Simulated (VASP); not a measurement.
All values below come from PBE GGA, VASP's PBE PAW potentials (set 64) (plane waves; VASP).

Input for VASP

### POSCAR
```
Sb atom
1
   12.0000000000     0.0000000000     0.0000000000
    0.0000000000    12.5000000000     0.0000000000
    0.0000000000     0.0000000000    13.0000000000
Sb
1
Direct
  0.0000000000   0.0000000000   0.0000000000
```

File KPOINTS:
```
Regular mesh
0
G
1 1 1
```

### INCAR
```
# general
SYSTEM =Sb atom
PREC   =Normal
ENCUT  =520
LREAL  =.FALSE.
LASPH  =.TRUE.
ISYM   =0

# electronic loop
EDIFF  =1E-6   # SCF stop (eV)
NELM   =200
ALGO   =All   # all-band CG
LMAXMIX=4

# smearing
ISMEAR =0
SIGMA  =0.01   # width (eV)

# functional
GGA    =PE

# spin
ISPIN  =2
MAGMOM =3
NUPDOWN=3

# output
LWAVE  =.FALSE.
LCHARG =.FALSE.
LORBIT =10
```

POTCAR, in this order: Sb (PBE.64 set). Program: vasp_gam. Read from the step before: WAVECAR.

What VASP printed:

File OSZICAR:
```
       N       E                     dE             d eps       ncg     rms           ort
SDA:   1    -0.143005957020E+01   -0.14301E+01    0.00000E+00     8   0.179E-08   0.000E+00
CGA:   2    -0.143005957055E+01   -0.35749E-09   -0.42125E-09     8   0.662E-10   0.635E-10
   1 F= -.14300596E+01 E0= -.14300596E+01  d E =-.172141E-17  mag=     3.0000
```

### OUTCAR
```
------------------------ aborting loop because EDIFF is reached ----------------------------------------
  FORCE on cell =-STRESS in cart. coord.  units (eV):
  Direction    XX          YY          ZZ          XY          YZ          ZX
  --------------------------------------------------------------------------------------
  Total        0.0003961      0.0002370     -0.0003408     -0.0000000      0.0000000      0.0000000
  in kB        0.0003254      0.0001947     -0.0002800     -0.0000000      0.0000000      0.0000000
  external PRESSURE =       0.0000800 kB  Pullay stress =       0.0000000 kB
  volume of cell :     1950.00
      direct lattice vectors                 reciprocal lattice vectors
    12.000000000  0.000000000  0.000000000     0.083333333  0.000000000  0.000000000
     0.000000000 12.500000000  0.000000000     0.000000000  0.080000000  0.000000000
     0.000000000  0.000000000 13.000000000     0.000000000  0.000000000  0.076923077
 POSITION                                       TOTAL-FORCE (eV/Angst)
 -----------------------------------------------------------------------------------
      0.00000      0.00000      0.00000         0.000000      0.000000      0.000000
 -----------------------------------------------------------------------------------
    total drift:                                0.000000      0.000000      0.000000
  FREE ENERGIE OF THE ION-ELECTRON SYSTEM (eV)
  ---------------------------------------------------
  free  energy   TOTEN  =        -1.4300595706 eV

  energy  without entropy=       -1.4300595706  energy(sigma->0) =       -1.43005957

 total charge

# of ion       s       p       d       tot
------------------------------------------
    1        1.243   1.074   0.000   2.317

 magnetization (x)

# of ion       s       p       d       tot
------------------------------------------
    1       -0.008   1.074  -0.000   1.066
```
(Selected blocks of OUTCAR.)

The three 5p electrons have parallel spins, as in the atom's ground state.

The cell is a free atom in a box.
